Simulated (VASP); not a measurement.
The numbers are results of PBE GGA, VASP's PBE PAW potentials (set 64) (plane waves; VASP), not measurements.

VASP input:

**INCAR**
```
! general
SYSTEM=Mg28S26
PREC  =Normal
ENCUT =400
LREAL =Auto
LASPH =.TRUE.
ISYM  =0

! electronic loop
EDIFF =1E-5
NELM  =100
NELMIN=4
ALGO  =Fast

! smearing
ISMEAR=0
SIGMA =0.05

! functional
GGA   =PE

! ions
IBRION=2
NSW   =60
ISIF  =2
EDIFFG=-0.03

! output
LWAVE =.FALSE.
LCHARG=.FALSE.
```

File POSCAR:
```
Mg28S26
1
    0.0000000000     8.5379150274     8.5379150274
    8.5379150274     0.0000000000     8.5379150274
    8.5379150274     8.5379150274     0.0000000000
Mg S
28 26
Direct
  0.0000000000   0.0000000000   0.0000000000
  0.0000000000   0.0000000000   0.3333330000
  0.0000000000   0.0000000000   0.6666670000
  0.0000000000   0.3333330000   0.0000000000
  0.0000000000   0.3333330000   0.3333330000
  0.2534820000   0.5795090000   0.5840420000
  0.0000000000   0.3333330000   0.6666670000
  0.0000000000   0.6666670000   0.0000000000
  0.0000000000   0.6666670000   0.3333330000
  0.9974230000   0.6737460000   0.6647840000
  0.3333330000   0.0000000000   0.0000000000
  0.3333330000   0.0000000000   0.3333330000
  0.3333330000   0.0000000000   0.6666670000
  0.3333330000   0.3333330000   0.0000000000
  0.3333330000   0.3333330000   0.3333330000
  0.3312510000   0.3321170000   0.6643740000
  0.3333330000   0.6666670000   0.0000000000
  0.3323130000   0.6650380000   0.3318160000
  0.3318080000   0.6700480000   0.6633900000
  0.6666670000   0.0000000000   0.0000000000
  0.6666670000   0.0000000000   0.3333330000
  0.6666670000   0.0000000000   0.6666670000
  0.6666670000   0.3333330000   0.0000000000
  0.6666670000   0.3333330000   0.3333330000
  0.6666670000   0.3333330000   0.6666670000
  0.6666670000   0.6666670000   0.0000000000
  0.6666670000   0.6666670000   0.3333330000
  0.6666670000   0.6666670000   0.6666670000
  0.2500000000   0.2500000000   0.2500000000
  0.2500000000   0.2500000000   0.5833330000
  0.2500000000   0.2500000000   0.9166670000
  0.2500000000   0.5833330000   0.2500000000
  0.2500000000   0.5833330000   0.9166670000
  0.2500000000   0.9166670000   0.2500000000
  0.2500000000   0.9166670000   0.5833330000
  0.2500000000   0.9166670000   0.9166670000
  0.5833330000   0.2500000000   0.2500000000
  0.5833330000   0.2500000000   0.5833330000
  0.5833330000   0.2500000000   0.9166670000
  0.5833330000   0.5833330000   0.2500000000
  0.5833330000   0.5833330000   0.5833330000
  0.5833330000   0.5833330000   0.9166670000
  0.5833330000   0.9166670000   0.2500000000
  0.5833330000   0.9166670000   0.5833330000
  0.5833330000   0.9166670000   0.9166670000
  0.9166670000   0.2500000000   0.2500000000
  0.9166670000   0.2500000000   0.5833330000
  0.9166670000   0.2500000000   0.9166670000
  0.9166670000   0.5833330000   0.2500000000
  0.9166670000   0.5833330000   0.5833330000
  0.9166670000   0.5833330000   0.9166670000
  0.9166670000   0.9166670000   0.2500000000
  0.9166670000   0.9166670000   0.5833330000
  0.9166670000   0.9166670000   0.9166670000
```

### KPOINTS
```
Automatic mesh
0
Gamma
1 1 1
0 0 0
```

POTCAR, in this order: Mg S (PBE.64 set). Program: vasp_gam.

The run wrote:

File OUTCAR:
```
 ion  position               nearest neighbor table
   1  0.000  0.000  0.000-  54 2.46  48 2.46  52 2.46  36 2.46
   2  0.000  0.000  0.333-  52 2.46  46 2.46  34 2.46  53 2.46
   3  0.000  0.000  0.667-  35 2.46  47 2.46  53 2.46  54 2.46
   4  0.000  0.333  0.000-  48 2.46  46 2.46  31 2.46  51 2.46
   5  0.000  0.333  0.333-  46 2.46  29 2.46  47 2.46  49 2.46
   6  0.253  0.580  0.584-  16 2.44  19 2.45  18 2.49  10 2.53
   7  0.000  0.333  0.667-  30 2.46  47 2.46  48 2.46  50 2.46
   8  0.000  0.667  0.000-  33 2.46  49 2.46  51 2.46  54 2.46
   9  0.000  0.667  0.333-  32 2.46  49 2.46  50 2.46  52 2.46
  10  0.997  0.674  0.665-  53 2.39  51 2.48  50 2.49   6 2.53
  11  0.333  0.000  0.000-  36 2.46  34 2.46  31 2.46  45 2.46
  12  0.333  0.000  0.333-  34 2.46  29 2.46  35 2.46  43 2.46
  13  0.333  0.000  0.667-  30 2.46  35 2.46  36 2.46  44 2.46
  14  0.333  0.333  0.000-  31 2.46  29 2.46  33 2.46  39 2.46
  15  0.333  0.333  0.333-  29 2.46  30 2.46  32 2.46  37 2.46
  16  0.331  0.332  0.664-  30 2.41   6 2.44  38 2.49  31 2.49
  17  0.333  0.667  0.000-  32 2.46  33 2.46  36 2.46  42 2.46
  18  0.332  0.665  0.332-  32 2.42  40 2.48  34 2.48   6 2.49
  19  0.332  0.670  0.663-  35 2.43   6 2.45  41 2.48  33 2.50
  20  0.667  0.000  0.000-  39 2.46  43 2.46  45 2.46  54 2.46
  21  0.667  0.000  0.333-  37 2.46  43 2.46  44 2.46  52 2.46
  22  0.667  0.000  0.667-  45 2.46  53 2.46  38 2.46  44 2.46
  23  0.667  0.333  0.000-  37 2.46  39 2.46  42 2.46  48 2.46
  24  0.667  0.333  0.333-  37 2.46  38 2.46  40 2.46  46 2.46
...
```

OSZICAR:
```
...
RMM:   5    -0.216810467118E+03   -0.16342E-04   -0.25685E-04   268   0.377E-02    0.236E-02
RMM:   6    -0.216810462721E+03    0.43970E-05   -0.67620E-05   246   0.181E-02
  37 F= -.21681046E+03 E0= -.21681046E+03  d E =-.839325E-02
       N       E                     dE             d eps       ncg     rms          rms(c)
DAV:   1    -0.216798722766E+03    0.11744E-01   -0.23624E+00   268   0.309E+00    0.117E+00
RMM:   2    -0.216809815547E+03   -0.11093E-01   -0.12638E-01   268   0.877E-01    0.129E-01
RMM:   3    -0.216811518174E+03   -0.17026E-02   -0.19686E-02   271   0.380E-01    0.327E-01
RMM:   4    -0.216811336450E+03    0.18172E-03   -0.28216E-03   269   0.156E-01    0.126E-01
RMM:   5    -0.216811394098E+03   -0.57648E-04   -0.10623E-03   268   0.764E-02    0.463E-02
RMM:   6    -0.216811378786E+03    0.15312E-04   -0.25853E-04   280   0.354E-02    0.299E-02
RMM:   7    -0.216811385739E+03   -0.69528E-05   -0.71415E-05   252   0.191E-02
  38 F= -.21681139E+03 E0= -.21681139E+03  d E =-.931627E-02
       N       E                     dE             d eps       ncg     rms          rms(c)
DAV:   1    -0.216809439933E+03    0.19389E-02   -0.44341E-01   268   0.134E+00    0.510E-01
RMM:   2    -0.216811519476E+03   -0.20795E-02   -0.23854E-02   268   0.380E-01    0.545E-02
RMM:   3    -0.216811841870E+03   -0.32239E-03   -0.37222E-03   271   0.165E-01    0.137E-01
RMM:   4    -0.216811807013E+03    0.34857E-04   -0.53326E-04   269   0.674E-02    0.479E-02
RMM:   5    -0.216811818241E+03   -0.11228E-04   -0.17715E-04   268   0.318E-02    0.162E-02
RMM:   6    -0.216811816723E+03    0.15174E-05   -0.50131E-05   217   0.152E-02
  39 F= -.21681182E+03 E0= -.21681182E+03  d E =-.974725E-02
       N       E                     dE             d eps       ncg     rms          rms(c)
DAV:   1    -0.216812868174E+03   -0.10499E-02   -0.43741E-01   268   0.133E+00    0.499E-01
RMM:   2    -0.216814968235E+03   -0.21001E-02   -0.23493E-02   269   0.379E-01    0.555E-02
RMM:   3    -0.216815320771E+03   -0.35254E-03   -0.37771E-03   272   0.165E-01    0.137E-01
RMM:   4    -0.216815288708E+03    0.32064E-04   -0.51099E-04   268   0.671E-02    0.379E-02
RMM:   5    -0.216815303482E+03   -0.14774E-04   -0.15011E-04   267   0.311E-02    0.187E-02
RMM:   6    -0.216815302718E+03    0.76420E-06   -0.71169E-05   246   0.169E-02
  40 F= -.21681530E+03 E0= -.21681530E+03  d E =-.348599E-02
       N       E                     dE             d eps       ncg     rms          rms(c)
DAV:   1    -0.216814081892E+03    0.12216E-02   -0.81503E-01   268   0.181E+00    0.671E-01
RMM:   2    -0.216818003262E+03   -0.39214E-02   -0.43393E-02   268   0.515E-01    0.780E-02
RMM:   3    -0.216818642851E+03   -0.63959E-03   -0.69160E-03   272   0.223E-01    0.194E-01
RMM:   4    -0.216818579682E+03    0.63169E-04   -0.94168E-04   268   0.911E-02    0.577E-02
RMM:   5    -0.216818607538E+03   -0.27856E-04   -0.30427E-04   268   0.433E-02    0.295E-02
RMM:   6    -0.216818603516E+03    0.40222E-05   -0.12729E-04   271   0.230E-02    0.262E-02
RMM:   7    -0.216818603877E+03   -0.36108E-06   -0.23132E-05   177   0.119E-02
  41 F= -.21681860E+03 E0= -.21681860E+03  d E =-.678715E-02
       N       E                     dE             d eps       ncg     rms          rms(c)
DAV:   1    -0.216801928063E+03    0.16675E-01   -0.32586E+00   268   0.363E+00    0.135E+00
RMM:   2    -0.216817621112E+03   -0.15693E-01   -0.17432E-01   268   0.103E+00    0.156E-01
RMM:   3    -0.216820275200E+03   -0.26541E-02   -0.28497E-02   274   0.449E-01    0.398E-01
RMM:   4    -0.216819999489E+03    0.27571E-03   -0.36297E-03   268   0.181E-01    0.143E-01
RMM:   5    -0.216820104943E+03   -0.10545E-03   -0.14773E-03   268   0.912E-02    0.715E-02
RMM:   6    -0.216820061213E+03    0.43730E-04   -0.32539E-04   272   0.419E-02    0.271E-02
RMM:   7    -0.216820079922E+03   -0.18709E-04   -0.17387E-04   269   0.271E-02    0.276E-02
RMM:   8    -0.216820072983E+03    0.69388E-05   -0.28495E-05   181   0.126E-02
  42 F= -.21682007E+03 E0= -.21682007E+03  d E =-.825626E-02
       N       E                     dE             d eps       ncg     rms          rms(c)
DAV:   1    -0.216818689870E+03    0.13901E-02   -0.30625E-01   268   0.111E+00    0.419E-01
RMM:   2    -0.216820168558E+03   -0.14787E-02   -0.16434E-02   268   0.317E-01    0.461E-02
RMM:   3    -0.216820411710E+03   -0.24315E-03   -0.26214E-03   272   0.137E-01    0.115E-01
RMM:   4    -0.216820389213E+03    0.22497E-04   -0.35608E-04   268   0.560E-02    0.347E-02
RMM:   5    -0.216820399172E+03   -0.99588E-05   -0.10968E-04   258   0.263E-02    0.156E-02
RMM:   6    -0.216820398608E+03    0.56323E-06   -0.48385E-05   212   0.140E-02
  43 F= -.21682040E+03 E0= -.21682040E+03  d E =-.858188E-02
       N       E                     dE             d eps       ncg     rms          rms(c)
DAV:   1    -0.216820093894E+03    0.30528E-03   -0.64512E-01   268   0.162E+00    0.613E-01
RMM:   2    -0.216823205231E+03   -0.31113E-02   -0.35111E-02   270   0.461E-01    0.645E-02
RMM:   3    -0.216823663698E+03   -0.45847E-03   -0.53676E-03   271   0.197E-01    0.163E-01
RMM:   4    -0.216823603843E+03    0.59855E-04   -0.74547E-04   268   0.809E-02    0.591E-02
RMM:   5    -0.216823617469E+03   -0.13626E-04   -0.23976E-04   268   0.380E-02    0.173E-02
RMM:   6    -0.216823617792E+03   -0.32300E-06   -0.86330E-05   268   0.195E-02
  44 F= -.21682362E+03 E0= -.21682362E+03  d E =-.321918E-02
       N       E                     dE             d eps       ncg     rms          rms(c)
DAV:   1    -0.216822222030E+03    0.13954E-02   -0.49960E-01   276   0.142E+00    0.523E-01
RMM:   2    -0.216824613270E+03   -0.23912E-02   -0.26666E-02   270   0.404E-01    0.585E-02
RMM:   3    -0.216824952358E+03   -0.33909E-03   -0.40543E-03   271   0.173E-01    0.148E-01
RMM:   4    -0.216824904910E+03    0.47449E-04   -0.57018E-04   268   0.710E-02    0.558E-02
RMM:   5    -0.216824915082E+03   -0.10172E-04   -0.20157E-04   268   0.341E-02    0.182E-02
RMM:   6    -0.216824913759E+03    0.13225E-05   -0.62555E-05   240   0.172E-02
  45 F= -.21682491E+03 E0= -.21682491E+03  d E =-.451515E-02
       N       E                     dE             d eps       ncg     rms          rms(c)
DAV:   1    -0.216824827423E+03    0.87658E-04   -0.34639E-02   296   0.373E-01    0.134E-01
RMM:   2    -0.216824994240E+03   -0.16682E-03   -0.18318E-03   270   0.105E-01    0.170E-02
RMM:   3    -0.216825016023E+03   -0.21783E-04   -0.27000E-04   270   0.448E-02    0.421E-02
RMM:   4    -0.216825012480E+03    0.35426E-05   -0.39968E-05   206   0.185E-02
  46 F= -.21682501E+03 E0= -.21682501E+03  d E =-.461387E-02
       N       E                     dE             d eps       ncg     rms          rms(c)
DAV:   1    -0.216825910293E+03   -0.89427E-03   -0.15937E-01   268   0.819E-01    0.306E-01
RMM:   2    -0.216826671931E+03   -0.76164E-03   -0.90460E-03   268   0.237E-01    0.411E-02
RMM:   3    -0.216826799071E+03   -0.12714E-03   -0.14719E-03   272   0.102E-01    0.814E-02
RMM:   4    -0.216826785984E+03    0.13088E-04   -0.23037E-04   268   0.427E-02    0.188E-02
RMM:   5    -0.216826792709E+03   -0.67258E-05   -0.59572E-05   235   0.191E-02
  47 F= -.21682679E+03 E0= -.21682679E+03  d E =-.178023E-02
       N       E                     dE             d eps       ncg     rms          rms(c)
DAV:   1    -0.216826748231E+03    0.37753E-04   -0.53225E-02   268   0.474E-01    0.171E-01
RMM:   2    -0.216827022982E+03   -0.27475E-03   -0.31192E-03   268   0.139E-01    0.266E-02
RMM:   3    -0.216827062513E+03   -0.39531E-04   -0.47695E-04   271   0.588E-02    0.519E-02
RMM:   4    -0.216827056503E+03    0.60103E-05   -0.81604E-05   259   0.250E-02
  48 F= -.21682706E+03 E0= -.21682706E+03  d E =-.204402E-02
```

OUTCAR:
```
------------------------ aborting loop because EDIFF is reached ----------------------------------------
  FORCE on cell =-STRESS in cart. coord.  units (eV):
  Direction    XX          YY          ZZ          XY          YZ          ZX
  --------------------------------------------------------------------------------------
  Total       12.8853593      7.7720811      7.7820590     -0.1273916     -0.2102377      0.2218512
  in kB       16.5852353     10.0037407     10.0165836     -0.1639706     -0.2706049      0.2855530
  external PRESSURE =      12.2018532 kB  Pullay stress =       0.0000000 kB
  volume of cell :     1244.76
      direct lattice vectors                 reciprocal lattice vectors
     0.000000000  8.537915027  8.537915027    -0.058562307  0.058562307  0.058562307
     8.537915027  0.000000000  8.537915027     0.058562307 -0.058562307  0.058562307
     8.537915027  8.537915027  0.000000000     0.058562307  0.058562307 -0.058562307
 POSITION                                       TOTAL-FORCE (eV/Angst)
 -----------------------------------------------------------------------------------
     17.05646     17.06409     17.06562         0.004755     -0.003534     -0.002744
     11.27441      2.87743      8.58085        -0.010009      0.011608     -0.003139
      5.79569     14.14724      8.60952        -0.006730      0.002546      0.005055
     11.27097      8.56831      2.88842        -0.004028      0.001077      0.005990
      5.69596     11.37748     11.38742         0.004377      0.002204     -0.000683
      9.92754      7.17655      7.08251         0.002296     -0.016511      0.000143
      8.65194     14.19001     11.42486         0.006241     -0.003654      0.006708
      5.79053      8.60758     14.15165        -0.000624     -0.001688      0.007359
      8.65629     11.42245     14.19396         0.013956      0.007774      0.004121
     11.90427     14.29470     14.29646         0.000274     -0.010592      0.019893
     17.03575     11.38074     11.39032         0.012936      0.000377     -0.007419
     11.27606      5.64850     11.34843        -0.003798     -0.003963     -0.009251
      5.68243      8.51545      2.83738        -0.003881      0.021640     -0.003946
     11.27310     11.34180      5.66000        -0.004967     -0.006464     -0.004285
      5.59874      5.61325      5.62780         0.005806      0.003597     -0.000179
      7.96855      8.52166      5.70721        -0.021603     -0.003408      0.007787
      5.69415      2.84289      8.52542         0.003330      0.003744      0.008260
      8.03149      5.72585      8.50382        -0.005978     -0.004815     -0.019386
     11.91794      8.47984      8.48113         0.011671     -0.019286      0.003412
     17.05912     14.24226     14.24127        -0.004800     -0.004186     -0.000849
      2.86610      8.52609      5.70204         0.000260     -0.006686      0.008988
     14.21562     11.39110     14.24238        -0.001618      0.008560     -0.005778
      2.86095      5.70391      8.52491         0.008956     -0.000636     -0.001168
      5.59913      8.60279      8.61615         0.001175     -0.001428     -0.006188
      8.65243     11.33819      8.57157        -0.000804     -0.005080      0.002957
      5.68781      5.69649     11.38306         0.003345     -0.003466     -0.001066
      8.65457      8.56787     11.34137         0.005700      0.000004     -0.006735
     11.41550     11.38397     11.38034        -0.008019      0.001268      0.003667
      4.14671      4.19946      4.21223        -0.002722      0.004412      0.000185
      7.00646      6.97243      4.13866        -0.010879     -0.003998     -0.013039
      9.75169      9.84484      4.38477         0.003665      0.001389      0.004378
      7.02742      4.14394      6.98679        -0.001789      0.007614     -0.004026
     12.90891     10.08107      6.97940         0.011467      0.013645     -0.012624
      9.75598      4.36949      9.85857         0.007543     -0.004397      0.007438
     12.90185      6.96859     10.07504         0.001683     -0.004856      0.007153
     15.62401      9.94606      9.95348         0.001600     -0.008378     -0.002643
      4.30850      7.11416      7.11577         0.002887     -0.003664      0.001276
      7.00096     10.09382      7.25245        -0.009174      0.002007      0.003694
      9.95938     12.82424      7.11436         0.005590      0.000612     -0.000919
      7.02252      7.23696     10.08509        -0.004451      0.017144     -0.002207
     10.17056      9.84106      9.84233        -0.000077      0.003625     -0.001202
     12.83139     12.81532      9.94386        -0.007447      0.002655      0.002318
      9.96495      7.11176     12.82605         0.008518     -0.005021      0.004657
     12.83328      9.94810     12.81366        -0.004378     -0.007381      0.000090
     15.62331     12.81737     12.82234         0.007123     -0.001712      0.001017
      4.14333     10.01631     10.03018         0.011911     -0.005895     -0.001405
      7.24674     12.73610     10.02421         0.003049      0.007272      0.002374
      9.96015     15.65225      9.94237        -0.007090     -0.004893     -0.000410
      7.25192     10.01875     12.74447        -0.011541     -0.003811      0.006033
     10.17345     12.92303     12.92331        -0.013309     -0.006808     -0.009485
     12.90416     15.78070     12.68319         0.006570      0.015684      0.001397
      9.96439      9.93779     15.65543        -0.001991      0.001285      0.000217
     12.89553     12.68647     15.79291        -0.001784      0.013591     -0.005044
     15.61465     15.65089     15.65348        -0.003195      0.000878     -0.000744
 -----------------------------------------------------------------------------------
    total drift:                               -0.030082      0.009174     -0.002945
  FREE ENERGIE OF THE ION-ELECTRON SYSTEM (eV)
  ---------------------------------------------------
  free  energy   TOTEN  =      -216.8270565030 eV

  energy  without entropy=     -216.8270565030  energy(sigma->0) =     -216.82705650

 reached required accuracy - stopping structural energy minimisation
```
(Selected blocks of OUTCAR.)

### CONTCAR
```
Mg28S26
   1.00000000000000
     0.0000000000000000    8.5379150274000004    8.5379150274000004
     8.5379150274000004    0.0000000000000000    8.5379150274000004
     8.5379150274000004    8.5379150274000004    0.0000000000000000
  Mg              S
    28    26
Direct
     0.9998490970454730    0.9989549723725234    0.9987763672970084
     0.0107679295577256    0.9942604781072480    0.3262504048690956
     0.9932793769324000    0.0151071196500724    0.6637112248045502
     0.0108786623812451    0.3274269940126860    0.9926811058788052
     0.9995963065455563    0.3341506943337427    0.3329861637911647
     0.2536636828740597    0.5758730638144055    0.5868866214367163
     0.9933879784891074    0.3447439780174497    0.6686115047601372
     0.9937265831273069    0.6637799589166503    0.0144330781970252
     0.9932238445313467    0.6692377544397026    0.3446265705408454
     0.9772231552570192    0.6972443936977684    0.6970385129036409
     0.3358730342881024    0.9982137569184112    0.9970916230907866
     0.3350273755542997    0.9941532346510193    0.3265508488532787
     0.3320714225756016    0.0002557637613643    0.6652968778372090
     0.3354862271333744    0.3274394615580475    0.9929175330490132
     0.3304266321482967    0.3287272993740486    0.3270231599522093
     0.3666191571521678    0.3018357825800500    0.6314771512346640
     0.3322920192104865    0.6662443164615052    0.0006802526173502
     0.3629796330609229    0.6330271116538179    0.3076578473821405
     0.2953319734746156    0.6980176067605889    0.6978661662673786
     0.6690400865035858    0.9989630612605278    0.9990794725525354
     0.6653865227720650    0.0024624465325099    0.3332289461711360
     0.6686567797918885    0.9994767015391186    0.6655219551841266
     0.6657289551136074    0.3327479288121344    0.0023398728515999
     0.6804828572923292    0.3286799169854699    0.3271161525010076
     0.6592556450496786    0.3446865632853325    0.6687256723793534
     0.6671263231132182    0.6661099165946117    0.0000726532234663
     0.6590994841487063    0.6692543239591301    0.3444092135654664
     0.6646124634755871    0.6683057077480078    0.6687305110527267
     0.2497667042849240    0.2435889498766086    0.2420934017000045
     0.2403762981207334    0.2443620845303991    0.5762672356825697
     0.2622375434092731    0.2513267985538861    0.8908356988236477
     0.2402990188044589    0.5780262046247419    0.2450582110827969
     0.2431252501622620    0.5743346973767274    0.9376162764114029
     0.2618954590983074    0.8927861939476545    0.2498795288302443
     0.2425518167853274    0.9374828141932828    0.5736414839238229
     0.2503841798684148    0.9154128491696313    0.9145437028463509
     0.5810222295683469    0.2524100198011645    0.2522209350864676
     0.6058450322791333    0.2435947945374804    0.5763898083651480
     0.5844061292934962    0.2488603996450928    0.9176280217116245
     0.6031641342026964    0.5780479595476651    0.2444618263223203
     0.5570935577958475    0.5956859793622660    0.5955370306393888
     0.5813946700070343    0.5832761681011076    0.9195950242948001
     0.5840336548295171    0.9182124057984737    0.2489284028767868
     0.5814347786166715    0.9193603659832467    0.5837329385028294
     0.5865835304081887    0.9152277029547604    0.9146464663824529
     0.9313254353246659    0.2434553749428515    0.2418307515980620
     0.9085103571222120    0.2655718873700432    0.5831998975445126
     0.9155907567692502    0.2489057214079503    0.9176724201939750
     0.9083775880890147    0.5843140164214403    0.2650644951717306
     0.9178404965730049    0.5957968100258988    0.5957643685081243
     0.9112141106440944    0.5742999752563024    0.9370943298576296
     0.9152601607475824    0.9183766133848198    0.2486990876040329
     0.9126260283981736    0.9371121122496189    0.5732719924154686
     0.9188258701975824    0.9145817931389486    0.9142781993793717
```

The supercell is sampled at Γ alone, which is coarse: total energies, pressure and levels can be off, energies of defects by several tenths of an eV.

The cell is a supercell with a defect, built from a database entry that may be metastable or hypothetical: Mg_S. The run is not spin-polarised, so no state with unpaired spins was tried.
